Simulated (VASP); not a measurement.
# Li (Im-3m) in VASP: single point with PBE

Aim: the single point of Li with PBE.

Program: VASP 6.6.1. These are calculated values, not measurements. Logs are shortened: lines on timing, memory, paths and dates and some standing lists are left out, and cuts for length are marked.

## 1. The structure

It takes space group Im-3m (No. 229, cubic). The conventional cell has a = 3.441 Å, b = 3.441 Å, c = 3.441 Å, α = 90.00°, β = 90.00°, γ = 90.00°. Li (site symmetry m-3m) is surrounded by 8 Li at 2.98 Å.

The cell was built by a generator and needn't be a form met in nature.

## 2. Single point, PBE

The input, INCAR:

```
ALGO = Normal
EDIFF = 1E-7
ENCUT = 520
GGA = PE
ISIF = 2
ISMEAR = -1
LASPH = T
LCHARG = F
LREAL = F
LWAVE = F
NBANDS = 8
NELM = 60
PREC = Accurate
SIGMA = 0.13605693000000002
```

The input, KPOINTS:

```
k-points
0
Gamma
  13 13 13
```

The input, POSCAR:

```
Li
1.0
   -1.7204845849      1.7204845849      1.7204845849
    1.7204845849     -1.7204845849      1.7204845849
    1.7204845849      1.7204845849     -1.7204845849
Li
1
Direct
    0.0000000000      0.0000000000      0.0000000000
```

Potentials or basis: VASP PAW PBE potentials, release 64 (Li_sv).

Run with:

```sh
> cat potpaw_PBE.64/Li_sv/POTCAR > POTCAR
> mpirun -np 1 vasp_std > vasp.out
```

OUTCAR:

```text
EDIFF = 1E-7
   ENCUT = 520
   GGA = PE
   ISIF = 2
   ISMEAR = -1
   LASPH = T
   LREAL = F
   NELM = 60
   PREC = Accurate

 ion  position               nearest neighbor table
   1  0.000  0.000  0.000-

  LATTYP: Found a body centered cubic cell.
 ALAT       =     3.4409691698

  Lattice vectors:

 A1 = (  -1.7204845849,   1.7204845849,   1.7204845849)
 A2 = (   1.7204845849,  -1.7204845849,   1.7204845849)
 A3 = (   1.7204845849,   1.7204845849,  -1.7204845849)

Analysis of symmetry for initial positions (statically):
=====================================================================
 Subroutine PRICEL returns:
 Original cell was already a primitive cell.

 Routine SETGRP: Setting up the symmetry group for a
 body centered cubic supercell.

 Subroutine GETGRP returns: Found 48 space group operations
[... 9 lines left out ...]

 Routine SETGRP: Setting up the symmetry group for a
 body centered cubic supercell.

 Subroutine GETGRP returns: Found 48 space group operations
[... 11 lines left out ...]
                                     Primitive cell

  volume of cell :      20.3710

  direct lattice vectors                    reciprocal lattice vectors
    -1.720484585  1.720484585  1.720484585     0.000000000  0.290615798  0.290615798
     1.720484585 -1.720484585  1.720484585     0.290615798  0.000000000  0.290615798
     1.720484585  1.720484585 -1.720484585     0.290615798  0.290615798  0.000000000

  length of vectors
     2.979966715  2.979966715  2.979966715     0.410992802  0.410992802  0.410992802

  position of ions in fractional coordinates (direct lattice)
     0.000000000  0.000000000  0.000000000

  ion indices of the primitive-cell ions
   primitive index   ion index
                 1           1

----------------------------------------------------------------------------------------

 KPOINTS: k-points

Automatic generation of k-mesh.
 Grid dimensions read from file:
 generate k-points for:   13   13   13

 Generating k-lattice:

  Cartesian coordinates                     Fractional coordinates (reciprocal lattice)
     0.000000000  0.022355061  0.022355061     0.076923077  0.000000000  0.000000000
     0.022355061  0.000000000  0.022355061     0.000000000  0.076923077  0.000000000
     0.022355061  0.022355061  0.000000000     0.000000000  0.000000000  0.076923077
[... 49 lines left out ...]
   ISTART =      0    job   : 0-new  1-cont  2-samecut
   ICHARG =      2    charge: 1-file 2-atom 10-const
   ISPIN  =      1    spin polarized calculation?
   LNONCOLLINEAR =      F non collinear calculations
   LSORBIT =      F    spin-orbit coupling
   LASPH  =      T    aspherical Exc in radial PAW
   ENCUT  =  520.0 eV  38.22 Ry    6.18 a.u.   5.54  5.54  5.54*2*pi/ulx,y,z
   NELM   =     60;   NELMIN=  2; NELMDL= -5     # of ELM steps
   EDIFF  = 0.1E-06   stopping-criterion for ELM
   LREAL  =      F    real-space projection
   EDIFFG = 0.1E-05   stopping-criterion for IOM
   NSW    =      0    number of steps for IOM
   IBRION =     -1    ionic relax: 0-MD 1-quasi-New 2-CG
   NFREE  =      0    steps in history (QN), initial steepest desc. (CG)
   ISIF   =      2    stress and relaxation
   ISYM   =      2    0-nonsym 1-usesym 2-fastsym
   POTIM  = 0.5000    time-step for ionic-motion
   TEBEG  =    0.0;   TEEND  =   0.0 temperature during run
   PSTRESS=    0.0 pullay stress
   NELECT =       3.0000    total number of electrons
   NUPDOWN=      -1.0000    fix difference up-down
   EMIN   =  10.00;   EMAX   =-10.00  energy-range for DOS
   EFERMI =   0.00;   METHOD = LEGACY
   ISMEAR =    -1;   SIGMA  =   0.14  broadening in eV -4-tet -1-fermi 0-gaus
   EFERMI_NEDOS =   21; number of points for ismear=-14 and -15
   IALGO  =     38    algorithm
   IMIX   =      4    mixing-type and parameters
     AMIX     =   0.40;   BMIX     =  1.00
     AMIX_MAG =   1.60;   BMIX_MAG =  1.00
  volume/ion in A,a.u.               =      20.37       137.47
  Fermi-wavevector in a.u.,A,eV,Ry     =   0.864525  1.633716 10.169053  0.747404
  Thomas-Fermi vector in A             =   1.982635
   LORBIT       =      0    0 simple, 1 ext, 2 COOP (PROOUT), +10 PAW based schemes
   GGA     = PE    functional components
   LHFCALC =     F    Hartree Fock is set to
   AEXX    =    0.0000 exact exchange contribution
   IVDW    =     0    specifies the selected vdW correction
   LEPSILON=     F    determine dielectric tensor
   LRPA    =     F    only Hartree local field effects (RPA)
 non-spin polarized calculation
  energy-cutoff  :      520.00
  volume of cell :       20.37
 maximum number of plane-waves:       567
 NGX is ok and might be reduce to    24
   NGX = 11   NGY = 11   NGZ = 11

 number of electron       2.9999999 magnetization

 Free energy of the ion-electron system (eV)
  ---------------------------------------------------
  ext. energy  EPLUGINS =         0.00000000
  ---------------------------------------------------
  free energy    TOTEN  =        -1.91962742 eV

  energy without entropy =       -1.89095150  energy(sigma->0) =       -1.90528946

 E-fermi :   0.6304     XC(G=0):  -7.0320

 val. band max:        0.5147462725   @ k =  -0.3077   0.4615   0.0769
 cond. band min:       0.6343756452   @ k =  -0.3846   0.4615   0.0769
 fundamental gap:      0.1196293727
 Fermi energy:         0.6304481549

 k-point     1 :       0.0000    0.0000    0.0000
  band No.  band energies     occupation
      1     -45.9272      2.00000
      2      -2.9422      2.00000
      3      15.1649      0.00000
      4      15.1649      0.00000
      5      15.1649      0.00000
      6      19.9260      0.00000
      7      19.9260      0.00000
      8      19.9260      0.00000
[... 243 lines left out ...]
 k-point    24 :       0.2308    0.0769    0.0769
  band No.  band energies     occupation
      1     -45.9133      2.00000
      2      -0.9337      1.99998
      3       7.6382      0.00000
      4      10.5820      0.00000
      5      11.0819      0.00000
      6      17.8525      0.00000
      7      18.4737      0.00000
      8      21.4826      0.00000

 [... further k-points ...]
[... 5 lines left out ...]
  --------------------------------------------------------------------------------------
  -------------------------------------------------------------------------------------
  Total       -0.0168335     -0.0168335     -0.0168335      0.0000000      0.0000000      0.0000000
  in kB       -1.3239497     -1.3239497     -1.3239497      0.0000000      0.0000000      0.0000000
  external PRESSURE =      -1.3239497 kB  Pullay stress =       0.0000000 kB

 VOLUME and BASIS-vectors are now :
 -----------------------------------------------------------------------------
  energy-cutoff  :      520.00
  volume of cell :       20.37
      direct lattice vectors                 reciprocal lattice vectors
    -1.720484585  1.720484585  1.720484585     0.000000000  0.290615798  0.290615798
     1.720484585 -1.720484585  1.720484585     0.290615798  0.000000000  0.290615798
     1.720484585  1.720484585 -1.720484585     0.290615798  0.290615798  0.000000000

 POSITION                                       TOTAL-FORCE (eV/Angst)
 -----------------------------------------------------------------------------------
      0.00000      0.00000      0.00000        -0.000000      0.000000      0.000000
 -----------------------------------------------------------------------------------
    total drift:                               -0.000000     -0.000000      0.000000

  FREE ENERGIE OF THE ION-ELECTRON SYSTEM (eV)
  ---------------------------------------------------
  free  energy   TOTEN  =        -1.9196274216 eV

  energy  without entropy=       -1.8909514961  energy(sigma->0) =       -1.90528946
```

Wall time 10 s (1 thread of AMD EPYC 7R13 (Zen 3), shared host); peak memory 0.1 GiB.

Results:

```yaml
Free_energy: -1.9196 eV
Band_gap_on_the_k_mesh: none (metal or under the smearing width)
```

Levels at points of the mesh, in eV from the Fermi level:
| k point | band 1 | band 2 | band 3 | band 4 |
| --- | --- | --- | --- | --- |
| (0.00, 0.00, 0.00) | -46.56 | -3.57 | 14.53 | 14.53 |

Caveat: the cutoff is under 1.25 times the usual one of these potentials, so pressure, stress and relaxed cells hold a basis-set (Pulay) error.
